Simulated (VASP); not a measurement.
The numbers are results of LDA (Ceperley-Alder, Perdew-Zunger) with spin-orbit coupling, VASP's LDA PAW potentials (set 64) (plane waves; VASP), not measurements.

VASP ran on this input.

INCAR:
```
ISIF = 2   ! forces and stress, cell fixed
SIGMA = 0.05   ! width (eV)
LNONCOLLINEAR = .TRUE.
PREC = Accurate
LMAXMIX = 6   ! l cut-off of mixed one-centre charges
LORBIT = 11
LCHARG = .FALSE.
ISMEAR = -1   ! Fermi-Dirac
LSORBIT = .TRUE.
NELM = 100
GGA_COMPAT = .FALSE.
EDIFF = 1E-6   ! SCF stop (eV)
LWAVE = .FALSE.
LASPH = .TRUE.   ! aspherical one-centre terms
ALGO = Normal   ! blocked Davidson
ENCUT = 400   ! plane-wave cut-off (eV)
MAGMOM = 18*0.0
LREAL = .FALSE.   ! projection in real space or not
SYSTEM = Li3LaSb2
```

POSCAR:
```
Li3LaSb2
7.6076220
  0.6205551485   0.0000000000   0.0000000000
 -0.3102775085   0.5374165541   0.0000000000
  0.0000000000   0.0000000000   1.0000000000
Li La Sb
3 1 2
Direct
  0.0000000000   0.0000000000   0.5000000000
  0.6666670000   0.3333330000   0.3570600000
  0.3333330000   0.6666670000   0.6429400000
  0.0000000000   0.0000000000   0.0000000000
  0.3333330000   0.6666670000   0.2586400000
  0.6666670000   0.3333330000   0.7413600000
```

File KPOINTS:
```
Automatic mesh
0
Gamma
4 4 3
0 0 0
```

POTCAR, in this order: Li_sv La Sb (LDA.64 set). Program: vasp_ncl.

At this cut-off the stress carries a Pulay error, which pulls relaxed volumes low.

Q: Estimate the energy per atom (σ→0), pressure, largest force.

A: 
energy per atom (σ→0): -4.517 eV/atom
pressure: -5.76 GPa
largest force: 0.237 eV/Å

### OSZICAR
```
...
DAV:   8    -0.271016827150E+02   -0.22112E-01   -0.31904E-01  1256   0.414E+00    0.696E-01
DAV:   9    -0.271023730549E+02   -0.69034E-03   -0.50878E-02  1224   0.164E+00    0.301E-01
DAV:  10    -0.271015505283E+02    0.82253E-03   -0.72206E-03  1136   0.703E-01    0.772E-02
DAV:  11    -0.271016717659E+02   -0.12124E-03   -0.20461E-03  1288   0.375E-01    0.332E-02
DAV:  12    -0.271016899796E+02   -0.18214E-04   -0.29799E-04  1192   0.123E-01    0.152E-02
DAV:  13    -0.271016925178E+02   -0.25382E-05   -0.44626E-05  1280   0.609E-02    0.870E-03
DAV:  14    -0.271016925182E+02   -0.34652E-09   -0.69442E-06  1008   0.194E-02
   1 F= -.27101693E+02 E0= -.27100305E+02  d E =-.277574E-02  mag=    -0.0000    -0.0000     0.0000
```

The structure comes from a computed database's Li3LaSb2 entry (P-3m1); how it stands against other phases isn't given here. The cell was not relaxed at this level. The run is one of a series of settings (GGA_COMPAT = .FALSE., LNONCOLLINEAR = .TRUE., LSORBIT = .TRUE., MAGMOM = 0.0 0.0 0.0 0.0 0.0 0.0 0.0 0.0 0.0 0.0 0.0 0.0 0.0 0.0 0.0 0.0 0.0 0.0, program vasp_ncl against the base run), some of them coarse on purpose.
